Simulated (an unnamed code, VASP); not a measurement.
# InAs (honeycomb InAs, 2 layers, AA stacking): VASP beside the unnamed code

Aim: how closely do two programs agree when they are given the same cell, functional and k mesh? Of the first pair: The structure shown is the start of the unnamed-code relaxation below; VASP solves that cell, so the two are compared at the walk's first step.

Program: the unnamed code. Level of theory: plane waves, with VASP 6.6.1 beside it; PBE with D3(BJ). Results are calculated unless marked as measured.

**1. The structure**

The cell holds 4 atoms: 2 As and 2 In. Its edges and angles: a = 4.360 Å, b = 4.360 Å, c = 21.620 Å, α = 90.0°, β = 90.0°, γ = 120.0°. Vacuum lies along c.

**2. The unnamed code: relaxation, PBE with D3(BJ)**

The unnamed code runs on its default PAW (the set named soft_2) files.

The two programs are compared at the cell with which this relaxation starts, whose forces are those of its first step.

Input file input.yaml:

```yaml
crystal:
  lattice:
    - [4.36, 0.0, 0.0]
    - [-2.18, 3.7758707605, 0.0]
    - [0.0, 0.0, 21.62]
  atoms:
    - { symbol: As, position: [0.6666666667, 0.3333333333, 0.3931544866] }
    - { symbol: In, position: [0.3333333333, 0.6666666667, 0.4236817761] }
    - { symbol: As, position: [0.6666666667, 0.3333333333, 0.5763182239] }
    - { symbol: In, position: [0.3333333333, 0.6666666667, 0.6068455134] }
kpoints:
  mp_grid: { grid: [6, 6, 1] }
hamiltonian:
  xc: pbe
  dispersion: d3bj
scf:
  occupations: { method: fermi_dirac, width: 0.05 }
  convergence: { dr2_threshold: 1.0e-08 }
efield:
  axis: 3
  dipole_correction: true
  ramp_position: 0.97
  ramp_width: 0.04
relax:
  f_tol: 0.01
  cell: { fix: [c, alpha, beta] }
output:
  write_potential: true
  write_density: true
  volumetric_format: npy
```

The run is started by

```console
dft run input.yaml --threads 4 --pin off --max-ram 8192MiB --backend cpu --events-out ev --progress --plain --runs-dir out
```

Numbers of over 12 decimals in the logs are rounded to 6 here.

The program printed:

```text
Warning: relax.cell: scf.convergence.dr2_threshold = 1e-8 eV is looser than the 4e-10 eV advised for a relaxation that steers and ends on the stress (1e-10 eV for each atom of the cell: 4). What an SCF threshold leaves in a stress goes as its square root, and in the free energy as the threshold itself, and one threshold admits the most on a small cell: [figures from the program's tests cut] Set scf.convergence.dr2_threshold to 4e-10 eV or tighter. The threshold is an SCF's pass mark: one that does not reach it within its budget of iterations ends unconverged, or closes short of it on a stop that the run arms, and scf.convergence.dr2_threshold's page says what that costs each kind of run
Engine: dft, aarch64-unknown-linux-gnu
Pseudopotentials: kind: paw
Pseudopotential: As, paw, valence charge 15, recommended cutoff 420 eV (normal), As.paw
Pseudopotential: In, paw, valence charge 13, recommended cutoff 420 eV (normal), In.paw
Functional definition: PBE
  parameter kappa = 0.804
  parameter beta = 0.066725
  exchange = pbe_x(kappa = kappa, mu = beta*pi^2/3)
  correlation = pbe_c(beta = beta)
Crystal: 4 atoms, lattice volume = 355.926 Å³
Basis set: ecut = 420 eV, 6991 PW (Γ), exchange–correlation on 60×60×300 points (8 copies of the dense FFT grid, shifted against one another)
Bands: 34, of which v1, the nominal top of the filled ones, is band 28 counted from 1 (27 counted from 0)
Symmetry: 6 space group operations
Space group: P3m1 (ITA 156), of the structure as read, at distance tolerance 7.1e-5 Å
k-points: 7 of 36 (time reversal used)
Non-local potential: As, projectors of the file, l = 0: 2, l = 1: 2, l = 2: 3, l = 3: 1
Non-local potential: In, projectors of the file, l = 0: 2, l = 1: 2, l = 2: 2, l = 3: 2
PAW form: soft (Blöchl's): semilocal exchange-correlation on the pseudo side does not see the compensation charge
PAW one-centre angular grid: As, 590 points (default); XC on 64 Gauss nodes
PAW one-centre angular grid: In, 590 points (default); XC on 64 Gauss nodes
Initial density: superposition of atomic densities (neutral atoms: chi_scale 0, normalization atom), corrected by the library's trained network
Initial wavefunctions: pseudopotential atomic-orbital guess
Functional: x = pbe(κ = 0.804, μ = 0.219515), c = pbe(β = 0.066725)
SCF iter   1: F=—  HF=-20907.973455 eV  |F-HF|=—  |Δ(HF+E_count)|=         —  Δρ=2.17e-3  dr2=5.34e-2  ethr=1.77e-3  p=0.105 e·Å  D=5.32e-2 V/Å  ΔV_dip=-1.15 eV  dr2_dipole=3.12e-3  V_vac-E_F(+/−)=3.84/4.99 eV  ⟨swp⟩=7.0  Hψ=1093  notcnv=0
efield: sawtooth ramp at fractional position 0.9700 (set: `efield.ramp_position`, or a place that a band, a saddle search or an elastic batch's reference lends), width 0.0400; the density the first Hamiltonian is built on has a dipole p = 0.105 e·Å; the dipole correction subtracts the counter field D = 5.32e-2 V/Å, which shifts the + side's vacuum level by -1.15 eV against the − side's; the planar-averaged density in the ramp window peaks in size at 1.8e-5 e/Å³
preconditioner: auto → LDOS  [metal: Δε(μ)=0.065 eV  Ē_g=13.170 eV  σ=0.050 eV  W_gap=0.29  n_scr=54 (ndim 8)  ℏωp=11.8 eV  f_vac=0.621  D(μ)=0.70/eV (n_scr^D=4)  β→1.0]
SCF iter   2: F=—  HF=-20907.975510 eV  |F-HF|=—  |Δ(HF+E_count)|=   2.05e-3  Δρ=1.68e-3  dr2=4.22e-2  ethr=9.54e-5  p=0.105 e·Å  D=5.33e-2 V/Å  ΔV_dip=-1.15 eV  dr2_dipole=3.27e-3  V_vac-E_F(+/−)=3.95/5.10 eV  ⟨swp⟩=3.1  Hψ=458  notcnv=0  defer=4
SCF iter   3: F=—  HF=-20907.968806 eV  |F-HF|=—  |Δ(HF+E_count)|=   6.70e-3  Δρ=7.05e-4  dr2=9.09e-3  ethr=7.53e-5  p=0.119 e·Å  D=6.03e-2 V/Å  ΔV_dip=-1.30 eV  dr2_dipole=3.49e-5  V_vac-E_F(+/−)=3.77/5.07 eV  ⟨swp⟩=3.0  Hψ=388  notcnv=0  defer=4
SCF iter   4: F=—  HF=-20907.967416 eV  |F-HF|=—  |Δ(HF+E_count)|=   1.39e-3  Δρ=2.22e-4  dr2=5.65e-4  ethr=1.62e-5  p=0.116 e·Å  D=5.92e-2 V/Å  ΔV_dip=-1.28 eV  dr2_dipole=1.17e-4  V_vac-E_F(+/−)=3.81/5.09 eV  ⟨swp⟩=2.1  Hψ=386  notcnv=0  defer=4
SCF iter   5: F=—  HF=-20907.967301 eV  |F-HF|=—  |Δ(HF+E_count)|=   1.15e-4  Δρ=5.60e-5  dr2=5.16e-5  ethr=1.01e-6  p=0.118 e·Å  D=6.01e-2 V/Å  ΔV_dip=-1.30 eV  dr2_dipole=6.74e-6  V_vac-E_F(+/−)=3.80/5.10 eV  ⟨swp⟩=2.0  Hψ=364  notcnv=0  defer=4
SCF iter   6: F=—  HF=-20907.967281 eV  |F-HF|=—  |Δ(HF+E_count)|=   1.98e-5  Δρ=2.67e-5  dr2=1.44e-5  ethr=9.22e-8  p=0.118 e·Å  D=6.02e-2 V/Å  ΔV_dip=-1.30 eV  dr2_dipole=5.41e-6  V_vac-E_F(+/−)=3.80/5.10 eV  ⟨swp⟩=2.0  Hψ=321  notcnv=0  defer=4
[...]
SCF iter   1: F=—  HF=-20908.011673 eV  |F-HF|=—  |Δ(HF+E_count)|=         —  Δρ=2.26e-4  dr2=4.23e-4  ethr=7.39e-7  p=0.144 e·Å  D=7.44e-2 V/Å  ΔV_dip=-1.61 eV  dr2_dipole=1.14e-4  V_vac-E_F(+/−)=3.66/5.27 eV  ⟨swp⟩=2.3  Hψ=1113  notcnv=0
efield: sawtooth ramp at fractional position 0.9700 (set: `efield.ramp_position`, or a place that a band, a saddle search or an elastic batch's reference lends), width 0.0400; the density the first Hamiltonian is built on has a dipole p = 0.144 e·Å; the dipole correction subtracts the counter field D = 7.44e-2 V/Å, which shifts the + side's vacuum level by -1.61 eV against the − side's; the planar-averaged density in the ramp window peaks in size at 1.9e-7 e/Å³
[...]
SCF iter   7: F=-20908.011624 eV  HF=-20908.011624 eV  |F-HF|=1.38e-9  |Δ(HF+E_count)|=   1.32e-8  Δρ=4.26e-7  dr2=6.83e-10  ethr=1.79e-11  p=0.147 e·Å  D=7.61e-2 V/Å  ΔV_dip=-1.65 eV  dr2_dipole=1.09e-11  V_vac-E_F(+/−)=3.63/5.27 eV  ⟨swp⟩=8.6  Hψ=1409  notcnv=0
SCF 4 converged in 7 iterations: F = -20908.011624 eV  dr2 = 6.83e-10
relax step   4: F+E_penalty+E_count = -20908.01162364 eV  Δ(F+E_penalty+E_count) = -3.413e-4 eV  max|allowed force component| = 3.920e-3 eV/Å  Δτ_max = 0.0106 Å  P = +0.002 GPa  Ω = 350.220 Å³  energy of the carried Pulay correction = +3.670e-4 eV  fix = [c, alpha, beta]  reactions: c +0.000 GPa  (7 SCF iters, accepted)
Initial wavefunctions: pseudopotential atomic-orbital guess (no wavefunctions were taken with the density)
iter 1 solved again at ethr=6.82e-8 eV; its pass at ethr=3.10e-3 eV (dr2=3.82e-5 eV) is discarded
SCF iter   1: F=—  HF=-20908.011220 eV  |F-HF|=—  |Δ(HF+E_count)|=         —  Δρ=1.39e-5  dr2=1.29e-7  ethr=6.82e-8  p=0.147 e·Å  D=7.61e-2 V/Å  ΔV_dip=-1.65 eV  dr2_dipole=7.40e-11  V_vac-E_F(+/−)=3.63/5.27 eV  ⟨swp⟩=4.1  Hψ=1779  notcnv=0
efield: sawtooth ramp at fractional position 0.9700 (set: `efield.ramp_position`, or a place that a band, a saddle search or an elastic batch's reference lends), width 0.0400; the density the first Hamiltonian is built on has a dipole p = 0.147 e·Å; the dipole correction subtracts the counter field D = 7.61e-2 V/Å, which shifts the + side's vacuum level by -1.65 eV against the − side's; the planar-averaged density in the ramp window peaks in size at 1.9e-7 e/Å³
preconditioner: auto → LDOS  [insulator: Δε(μ)=0.183 eV  Ē_g=13.132 eV  σ=0.050 eV  W_gap=0.70  n_scr=54 (ndim 8)  ℏωp=11.9 eV  f_vac=0.604  D(μ)=0.42/eV (n_scr^D=2)  ε∞_Penn≈1.8  β→1.0]
SCF iter   2: F=—  HF=-20908.011255 eV  |F-HF|=—  |Δ(HF+E_count)|=   3.51e-5  Δρ=5.72e-6  dr2=7.62e-8  ethr=2.30e-10  p=0.147 e·Å  D=7.61e-2 V/Å  ΔV_dip=-1.65 eV  dr2_dipole=1.00e-12  V_vac-E_F(+/−)=3.63/5.27 eV  ⟨swp⟩=2.6  Hψ=444  notcnv=0
SCF iter   3: F=-20908.011255 eV  HF=-20908.011255 eV  |F-HF|=5.29e-9  |Δ(HF+E_count)|=   5.71e-8  Δρ=1.26e-6  dr2=3.91e-9  ethr=1.79e-11  p=0.147 e·Å  D=7.61e-2 V/Å  ΔV_dip=-1.65 eV  dr2_dipole=1.50e-11  V_vac-E_F(+/−)=3.63/5.27 eV  ⟨swp⟩=10.4  Hψ=1874  notcnv=0
SCF 5 converged in 3 iterations: F = -20908.011255 eV  dr2 = 3.91e-9
relax step   5: F+E_penalty+E_count = -20908.01125462 eV  Δ(F+E_penalty+E_count) = +3.690e-4 eV  max|allowed force component| = 3.942e-3 eV/Å  Δτ_max = 0.0000 Å  P = +0.002 GPa  Ω = 350.220 Å³  fix = [c, alpha, beta]  reactions: c +0.000 GPa  stress off target by 3.51e-3 GPa on what of the cell is left free  SCF on the basis re-selected at this cell (its energy is not comparable with the rows above)  (3 SCF iters)
basis re-selected at this cell: Δ(F+E_penalty+E_count) = +3.690e-4 eV, ΔP = -0.000 GPa vs the last step (what re-selecting the basis moved, of the pressure what is left beyond the Pulay correction that the steps carried, after the strain that the cell walked since its last selection, with what the two solves' SCF thresholds leave and, on support functions, any second-order correction that the steps lacked; it is no m [...]
SCF converged after 3 iterations
Free energy (F): -20908.011255 eV
Harris-Foulkes:  -20908.011255 eV  (|F-HF|=5.29e-9)
Internal energy: -20908.007485 eV  (E = F + TS)
E sigma→0 (E₀):  -20908.009370 eV
Entropy (-TS):   -0.003770 eV (-0.942 meV/atom)
Fermi energy:    -0.551079 eV
Dipole field:    D = 0.076113 V/Å  (p = 0.147311 e·Å, saw-weighted, corrected)
Work function:   Φ+ = 3.6269 eV   Φ− = 5.2725 eV
Levels:          The Fermi level and band energies are counted from a zero that moves with the ramp; work functions are not
--- Per-component energies (eV) ---
  E_band       = -1092.887272
  E_kinetic    = 688.609882
  E_local      = -33106.287987  (includes V_loc(G=0)·N_el)
  E_nonlocal   = -607.949827
  E_hartree    = 16213.587167
  E_xc         = -587.127373
  E_vxc        = -354.153793  (∫ρ·V_xc dr)
  E_paw        = -11978.195638  (= ΣΔE_a)
  E_vpaw       = -139.470190  (= ΣTr[D̂ρ^β])
  E_aug_tail   = 0.000069  (compensation charges beyond the density's cutoff)
  E_efield     = 0.005606  (sawtooth field / dipole correction)
  E_vefield    = -0.803247  (∫n·V_field dr)
  E_ewald      = 8470.090811
  E_disp       = -0.740195  (pairwise vdW)
  E_smearing   = -0.003770  (= −TS)
  E_closure    = 0.000000  (closes the sum)
  Σ components = -20908.011255   (vs F -20908.011255, Δ=0.00e0)
--- Forces (eV/Å), atoms counted from 1 ---
  atom   1  As     0.00000000     0.00000000    -0.00394323
  atom   2  In     0.00000000    -0.00000000     0.00257179
  atom   3  As     0.00000000     0.00000000     0.00162599
  atom   4  In     0.00000000    -0.00000000    -0.00025914
  max |Σ_I F_I| component: 4.59e-6 eV/Å
--- Stress (GPa, compression-positive) ---
        0.003509       0.000000       0.000000
        0.000000       0.003509       0.000000
        0.000000       0.000000       0.000228
  P = ⅓ Tr σ = 0.0024 GPa (0.024 kbar)
--- Band table (eV; the first three rows and the last of 7) ---
  k-point 0: bands = [... 24 lower, -1.4421, -1.4421, -0.7348, -0.7348, -0.4875, 0.1696, 1.6705, 3.2549, ... 2 higher]
  k-point 1: bands = [... 24 lower, -2.5983, -1.8309, -1.7790, -1.1228, 0.6271, 1.4329, 1.8973, 2.9154, ... 2 higher]
  k-point 2: bands = [... 24 lower, -2.6265, -2.4308, -1.7221, -1.4764, 0.5857, 1.1011, 1.7349, 2.3345, ... 2 higher]
  k-point 6: bands = [... 24 lower, -4.0379, -3.3178, -1.7365, -0.6707, -0.0506, 1.2181, 3.2497, 4.4063, ... 2 higher]
--- Relaxed structure (4 steps of the walk, 4 accepted, 1 SCFs on fresh bases) ---
  F+E_penalty+E_count = -20908.01125462 eV   max|allowed force component| = 3.942e-3 eV/Å   (the final SCF, on the basis selected at the relaxed cell)
  cell:  # Å, volume = 350.2201 Å³
    - [4.324913, 0, 0]
    - [-2.162457, 3.745485, 0]
    - [0, 0, 21.62]
  atoms:
    - { symbol: As, position: [0.666667, 0.333333, 0.382647] }
    - { symbol: In, position: [0.333333, 0.666667, 0.415074] }
    - { symbol: As, position: [0.666667, 0.333333, 0.584825] }
    - { symbol: In, position: [0.333333, 0.666667, 0.617454] }
```

Elapsed: 13 s, on 4 threads of Arm Neoverse V1, shared host; peak memory 0.65 GiB.

The column dr2 measures how far the density is from self-consistency, as an energy; F and HF (Harris–Foulkes) agree once it is small.

**3. VASP: single point, PBE with D3(BJ), start cell, pair 1**

The same cell, functional, mesh and smearing now go to VASP, with its own data sets.

Lines of VASP's logs that name or quote its potential files are left out.

Input file INCAR:

```
SYSTEM = InAs
PREC = Accurate
ENCUT = 400
EDIFF = 1E-06
NELM = 120
ISMEAR = -1
SIGMA = 0.05
LREAL = .FALSE.
ALGO = Normal
GGA = PE
IVDW = 12
NBANDS = 24
LORBIT = 11
LWAVE = .FALSE.
LCHARG = .FALSE.
ISIF = 2
LDIPOL = .TRUE.
IDIPOL = 3
DIPOL = 0.5 0.5 0.5
LVHAR = .TRUE.
LASPH = .TRUE.
GGA_COMPAT = .FALSE.
EFERMI = MIDGAP
NELMDL = -8
```

Input file POSCAR:

```
InAs
1.0
    4.3600000000      0.0000000000      0.0000000000
   -2.1800000000      3.7758710000      0.0000000000
    0.0000000000      0.0000000000     21.6200000000
As In
2 2
Direct
    0.6666667108      0.3333334216      0.3931544866
    0.6666667108      0.3333334216      0.5763182239
    0.3333332892      0.6666665784      0.4236817761
    0.3333332892      0.6666665784      0.6068455134
```

Input file KPOINTS:

```
Automatic mesh
0
Gamma
6 6 1
0 0 0
```

Potentials, in the order of the species: As and In_d (PBE family, release 64).

The run is started by

```console
mpirun -np 1 vasp_std
```

The program printed:

```text
[banner, memory and clock lines left out]
running    1 mpi-ranks, on    1 nodes
 distrk:  each k-point on    1 cores,    1 groups
 distr:  one band on    1 cores,    1 groups

 POSCAR found type information on POSCAR AsIn
 POSCAR found :  2 types and       4 ions
 LDA part: xc-table for (Slater+PW92), standard interpolation
 POSCAR, INCAR and KPOINTS ok, starting setup
 FFT: planning ... GRIDC
 FFT: planning ... GRID_SOFT
 FFT: planning ... GRID
 WAVECAR not read
 entering main loop
       N       E                     dE             d eps       ncg     rms          rms(c)
DAV:   1     0.251687249618E+03    0.25169E+03   -0.12935E+04   368   0.993E+02
DAV:   2     0.892376742456E+01   -0.24276E+03   -0.23836E+03   400   0.283E+02
DAV:   3    -0.136969817822E+02   -0.22621E+02   -0.22536E+02   400   0.113E+02
DAV:   4    -0.145226885440E+02   -0.82571E+00   -0.82436E+00   440   0.270E+01
DAV:   5    -0.145589076294E+02   -0.36219E-01   -0.36217E-01   504   0.439E+00
DAV:   6    -0.145595232629E+02   -0.61563E-03   -0.61563E-03   528   0.555E-01
DAV:   7    -0.145595451775E+02   -0.21915E-04   -0.21915E-04   552   0.914E-02
DAV:   8    -0.145595455849E+02   -0.40748E-06   -0.40754E-06   448   0.137E-02    0.590E+00
DAV:   9    -0.137276772965E+02    0.83187E+00   -0.22266E+00   544   0.213E+01    0.332E+00
DAV:  10    -0.137000450614E+02    0.27632E-01   -0.76691E-01   456   0.565E+00    0.112E+00
DAV:  11    -0.136933216074E+02    0.67235E-02   -0.64048E-02   464   0.239E+00    0.590E-01
DAV:  12    -0.136917289837E+02    0.15926E-02   -0.15952E-02   472   0.763E-01    0.211E-01
DAV:  13    -0.136915139150E+02    0.21507E-03   -0.40803E-03   488   0.444E-01    0.121E-01
DAV:  14    -0.136913816500E+02    0.13227E-03   -0.10893E-03   448   0.275E-01    0.408E-02
[...]
DAV:  20    -0.136917961764E+02   -0.40822E-04   -0.70378E-06   344   0.757E-03    0.171E-03
DAV:  21    -0.136918160195E+02   -0.19843E-04   -0.41439E-07   320   0.409E-03    0.971E-04
DAV:  22    -0.136918318783E+02   -0.15859E-04   -0.29052E-06   328   0.443E-03    0.743E-04
DAV:  23    -0.136918386616E+02   -0.67833E-05   -0.14687E-07   320   0.160E-03    0.498E-04
DAV:  24    -0.136918513163E+02   -0.12655E-04   -0.89087E-07   296   0.201E-03    0.236E-04
DAV:  25    -0.136918535105E+02   -0.21942E-05   -0.93241E-08   304   0.124E-03    0.202E-04
DAV:  26    -0.136918547948E+02   -0.12843E-05   -0.62497E-08   256   0.744E-04    0.123E-04
DAV:  27    -0.136918550536E+02   -0.25883E-06   -0.51011E-09   328   0.325E-04
   1 F= -.14469085E+02 E0= -.14466189E+02  d E =-.579193E-02
```

(Part 1 of 2 ends here.)

[Lines on the potential files, build, host, timing and source positions are cut from VASP's logs without a mark.]

[Logs are printed without paths, hosts, clocks, repeated set-up lines and the standing remarks that a program may print on its own settings, such as how far it seeks lower states.]

[Hosts, paths, dates, database ids (printed as entryN), source tags and the programs' standing remarks are cut or masked in the printed files.]

[VASP runs that did not converge can be left out without a line of their own.]
